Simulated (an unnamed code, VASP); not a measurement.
# Te2Pd: VASP beside the unnamed code

One calculation is typed for both programs; each brings its own data sets. How far apart do they land? The cell is taken from a series of runs on this material, whose earlier steps may have relaxed, scaled, displaced or heated it; both programs get it as it stands.

Calculated with the unnamed code; plane waves, with VASP 6.6.1 beside it; LDA.

## (1) Set-up

The cell holds 3 atoms: 1 Pd and 2 Te. Cell: a = 3.638 Å, b = 3.723 Å, c = 31.000 Å, α = 90.0°, β = 90.0°, γ = 119.3°. Vacuum lies along c.

## (2) the unnamed code: zone-centre phonons, LDA

The unnamed code runs on its PAW soft_1 files.

Second derivatives magnify differences that forces hide, and they need a tight electronic threshold.

Input file input.yaml:

```yaml
crystal:
  lattice:
    - [3.6378678587, 0.0, 0.0]
    - [-1.8189339293, 3.2479236921, 0.0]
    - [0.0, 0.0, 31.0]
  atoms:
    - { symbol: Pd, position: [0.337053331, 0.6741066621, 0.3225806452] }
    - { symbol: Te, position: [0.6648066678, 0.3296133356, 0.3739548383] }
    - { symbol: Te, position: [0.6648066678, 0.3296133356, 0.271206452] }
  periodic: [true, true, false]
kpoints:
  mp_grid: { grid: [15, 15, 1] }
hamiltonian:
  xc: lda
  pseudopotentials: { kind: paw, paw: { folder: soft_1 }, xc_functional: pbe }
scf:
  occupations: { method: methfessel_paxton, width: 0.2 }
output:
  eigenvalues: true
phonons:
  method: dfpt
```

Started as:

```bash
$ dft run input.yaml --threads 4 --pin off --max-ram 16384MiB --backend cpu --events-out ev --progress --plain --runs-dir out
```

Numbers of over 12 decimals in the logs are rounded to 6 here.

The program printed:

```text
Warning: crystal.symmetry: narrowed to the stabiliser of the run's FFT grids — unitary ops 4 → 2. A phonons.method: dfpt run fills in the rows of the dynamical matrix that it does not solve by its symmetry operations, which is exact only for operations that map its FFT grids onto themselves: filled in by any other, the frequencies could depend on the order in which like atoms are typed, or, by more than the grids' own error, on where the crystal sits among the grids' points. Excluded: 2 operations. The run can therefore solve more perturbations, solve them on more k-points, or both, and cost more. [rest of the remark cut]
Engine: dft, aarch64-unknown-linux-gnu
Pseudopotentials: kind: paw
Pseudopotential: Pd, paw, valence charge 18, recommended cutoff 420 eV (normal), soft_1/Pd.paw
Pseudopotential: Te, paw, valence charge 16, recommended cutoff 420 eV (normal), soft_1/Te.paw
Functional definition: SPW92
  exchange = slater_x
  correlation = pw_c
Crystal: 3 atoms, lattice volume = 366.281 Å³
Basis set: ecut = 420 eV, 7155 PW (Γ), exchange–correlation on 50×50×432 points (8 copies of the dense FFT grid, shifted against one another)
Bands: 30, of which v1, the nominal top of the filled ones, is band 25 counted from 1 (24 counted from 0)
Symmetry: 4 space group operations
k-points: 64 of 225 (irreducible under 2 space group operations, time reversal used)
Non-local potential: Pd, projectors of the file, l = 0: 2, l = 1: 2, l = 2: 2, l = 3: 1
Non-local potential: Te, projectors of the file, l = 0: 2, l = 1: 2, l = 2: 2, l = 3: 1
PAW form: soft (Blöchl's): semilocal exchange-correlation on the pseudo side does not see the compensation charge
PAW frozen core: Pd, regenerated for the run's functional, and the local potential with it (the file was generated under x = pbe(κ = 0.804, μ = 0.219515), c = pbe(β = 0.066725))
PAW frozen core: Te, regenerated for the run's functional, and the local potential with it (the file was generated under x = pbe(κ = 0.804, μ = 0.219515), c = pbe(β = 0.066725))
PAW one-centre angular grid: Pd, 590 points (default); XC on 64 Gauss nodes
PAW one-centre angular grid: Te, 590 points (default); XC on 64 Gauss nodes
Initial density: superposition of atomic densities (neutral atoms: chi_scale 0, normalization atom)
Initial wavefunctions: pseudopotential atomic-orbital guess
Functional: x = slater, c = lda
SCF iter   1: F=—  HF=-20502.260278 eV  |F-HF|=—  |Δ(HF+E_count)|=         —  Δρ=6.24e-2  dr2=2.21e1  ethr=3.10e-3  ⟨swp⟩=16.2  Hψ=14318  notcnv=0
preconditioner: auto → LDOS  [metal: Δε(μ)=0.058 eV  Ē_g=7.880 eV  σ=0.200 eV  W_gap=0.24  n_scr=24 (ndim 8)  ℏωp=9.1 eV  f_vac=0.761  D(μ)=3.11/eV (n_scr^D=12)  β→1.0]
SCF iter   2: F=—  HF=-20499.964587 eV  |F-HF|=—  |Δ(HF+E_count)|=    2.30e0  S|Δr|=    0.00e0  Δρ=1.84e-2  dr2=3.03e0  ethr=3.10e-3  ⟨swp⟩=4.1  Hψ=5377  notcnv=0  defer=3
SCF iter   3: F=—  HF=-20499.715904 eV  |F-HF|=—  |Δ(HF+E_count)|=   2.49e-1  S|Δr|=    0.00e0  Δρ=2.23e-2  dr2=1.89e0  ethr=3.10e-3  ⟨swp⟩=4.3  Hψ=5518  notcnv=0  defer=8
SCF iter   4: F=—  HF=-20499.285907 eV  |F-HF|=—  |Δ(HF+E_count)|=   4.30e-1  S|Δr|=    0.00e0  Δρ=3.37e-3  dr2=1.47e-1  ethr=3.10e-3  ⟨swp⟩=3.9  Hψ=4524  notcnv=0  defer=8
SCF iter   5: F=—  HF=-20499.267816 eV  |F-HF|=—  |Δ(HF+E_count)|=   1.81e-2  S|Δr|=    0.00e0  Δρ=9.00e-4  dr2=5.72e-3  ethr=2.94e-4  ⟨swp⟩=2.9  Hψ=4023  notcnv=0  defer=8
SCF iter   6: F=—  HF=-20499.268340 eV  |F-HF|=—  |Δ(HF+E_count)|=   5.24e-4  S|Δr|=    0.00e0  Δρ=2.77e-4  dr2=6.50e-4  ethr=1.14e-5  ⟨swp⟩=3.6  Hψ=4117  notcnv=0  defer=8
SCF iter   7: F=—  HF=-20499.268390 eV  |F-HF|=—  |Δ(HF+E_count)|=   5.02e-5  S|Δr|=    0.00e0  Δρ=6.50e-5  dr2=3.42e-5  ethr=1.30e-6  ⟨swp⟩=3.2  Hψ=3701  notcnv=0  defer=8
SCF iter   8: F=—  HF=-20499.268396 eV  |F-HF|=—  |Δ(HF+E_count)|=   6.16e-6  S|Δr|=    0.00e0  Δρ=2.59e-5  dr2=3.36e-6  ethr=6.84e-8  ⟨swp⟩=3.5  Hψ=4010  notcnv=0  defer=8
SCF iter   9: F=—  HF=-20499.268473 eV  |F-HF|=—  |Δ(HF+E_count)|=   7.69e-5  S|Δr|=    0.00e0  Δρ=1.30e-5  dr2=8.21e-7  ethr=6.72e-9  ⟨swp⟩=3.5  Hψ=4359  notcnv=0  defer=8
SCF iter  10: F=—  HF=-20499.268473 eV  |F-HF|=—  |Δ(HF+E_count)|=   6.82e-8  S|Δr|=    0.00e0  Δρ=3.46e-6  dr2=6.21e-8  ethr=1.64e-9  ⟨swp⟩=2.9  Hψ=3978  notcnv=0  defer=8
SCF iter  11: F=—  HF=-20499.268473 eV  |F-HF|=—  |Δ(HF+E_count)|=   1.78e-7  S|Δr|=    0.00e0  Δρ=1.21e-6  dr2=5.84e-9  ethr=1.24e-10  ⟨swp⟩=4.2  Hψ=4770  notcnv=0  defer=8
SCF iter  12: F=—  HF=-20499.268473 eV  |F-HF|=—  |Δ(HF+E_count)|=   1.11e-8  S|Δr|=    0.00e0  Δρ=4.96e-7  dr2=7.71e-10  ethr=1.17e-11  ⟨swp⟩=3.4  Hψ=4496  notcnv=0  defer=8
SCF iter  13: F=—  HF=-20499.268473 eV  |F-HF|=—  |Δ(HF+E_count)|=   3.64e-9  S|Δr|=    0.00e0  Δρ=1.40e-7  dr2=6.95e-11  ethr=1.54e-12  ⟨swp⟩=3.1  Hψ=4290  notcnv=0  defer=8
SCF iter  14: F=-20499.268473 eV  HF=-20499.268473 eV  |F-HF|=8.00e-11  |Δ(HF+E_count)|=   2.31e-9  S|Δr|=    0.00e0  Δρ=2.12e-8  dr2=1.49e-12  ethr=1.00e-12  ⟨swp⟩=18.5  Hψ=15797  notcnv=0
SCF 1 converged in 14 iterations: F = -20499.268473 eV  dr2 = 1.49e-12
  greatest PAW one-centre occupation: 0.999 electrons in one spin orbital (limit 2), on the Te atom at site 2 (counted from 0), in its partial waves of l = 2
DFPT response loops at Γ: preconditioner auto → none (partly filled bands, converged f_vac=0.762); β = 0.50; Broyden in place of MSR1
SCF converged after 14 iterations
Stability not checked: this state was not tested for a lower state beside it, because cold or Methfessel-Paxton smearing, or corrected tetrahedra, fill the levels in a way that the test cannot read (fill_not_monotonic; see scf.lower_state_search)
Free energy (F): -20499.268473 eV
Harris-Foulkes:  -20499.268473 eV  (|F-HF|=8.00e-11)
Internal energy: -20499.258570 eV  (E = F + TS)
E sigma→0 (E₀):  -20499.265997 eV
Entropy (-TS):   -0.009903 eV (-3.301 meV/atom)
Fermi energy:    -4.601678 eV
--- Per-component energies (eV) ---
  E_band       = -1558.847554
  E_kinetic    = 797.338939
  E_local      = -123738.774658  (includes V_loc(G=0)·N_el)
  E_nonlocal   = 518.041024
  E_hartree    = 61234.276314
  E_xc         = -382.784226
  E_vxc        = -381.384986  (∫ρ·V_xc dr)
  E_paw        = -12719.046545  (= ΣΔE_a)
  E_vpaw       = -1222.620869  (= ΣTr[D̂ρ^β])
  E_aug_tail   = 0.000340  (compensation charges beyond the density's cutoff)
  E_ewald      = 53789.652223
  E_core_change = 2.038019  (= ΣΔE_core)
  E_smearing   = -0.009903  (= −TS)
  E_closure    = 0.000000  (closes the sum)
  Σ components = -20499.268473   (vs F -20499.268473, Δ=0.00e0)
--- Band table (eV; the first three rows and the last of 64) ---
  k-point 0: bands = [... 21 lower, -7.3077, -6.1107, -3.3530, -3.1085, -3.0452, -3.0093, -0.9737 (-0.9740°), -0.3978, ... 1 higher]
  k-point 1: bands = [... 21 lower, -7.3288, -6.0332, -3.7427, -3.4206, -3.1809, -3.0110, -0.8491 (-0.8495°), -0.3302, ... 1 higher]
  k-point 2: bands = [... 21 lower, -7.4042, -5.8516, -4.5347, -4.0994, -3.5354, -3.0164, -0.6255 (-0.6261°), -0.1416, ... 1 higher]
  k-point 63: bands = [... 21 lower, -7.8565, -7.0437, -6.6894, -5.9416, -4.5142, -3.4179, -0.6628, 1.1041, ... 1 higher]
  ° read free of the cell's end (the report's vacuum.weakly_bound_levels)
--- Phonons (Γ-DFPT): 9 representative perturbations + reference, on 64 of 225 k-points (Σ response iterations 44) ---
  ASR residual: 8.896e-5 → 0.000e0 eV/Å²; symmetrization residual: 1.430e-5 eV/Å²
  The last average, over the group as it would stand without the narrowing to the FFT grids, took up to 8.386e-6 eV/Å² of the zone centre's force constants
  ASR residual per site (eV/Å²): 8.90e-5 4.33e-5 3.03e-5
  Γ frequencies (cm⁻¹): 0.00 0.00 0.00 94.44 97.13 134.76 155.57 157.03 157.82
  non-analytic LO–TO correction: not included (Born effective charges unavailable; polar crystals: no LO–TO splitting at Γ)
```

The job ended after 5 min (4 threads of Arm Neoverse V1, shared host; peak memory 2.2 GiB).

Reading the cycles: dr2 is the Hartree energy of the density residual (eV), the measure of convergence; HF is the Harris–Foulkes estimate of the energy, which meets the free energy F at convergence.

(Continued in part 2 of 2.)

[Lines on the potential files, build, host, timing and source positions are cut from VASP's logs without a mark.]

[Logs are printed without paths, hosts, clocks, repeated set-up lines and the standing remarks that a program may print on its own settings, such as how far it seeks lower states.]

[Hosts, paths, dates, database ids (printed as entryN), source tags and the programs' standing remarks are cut or masked in the printed files.]

[VASP runs that did not converge can be left out without a line of their own.]
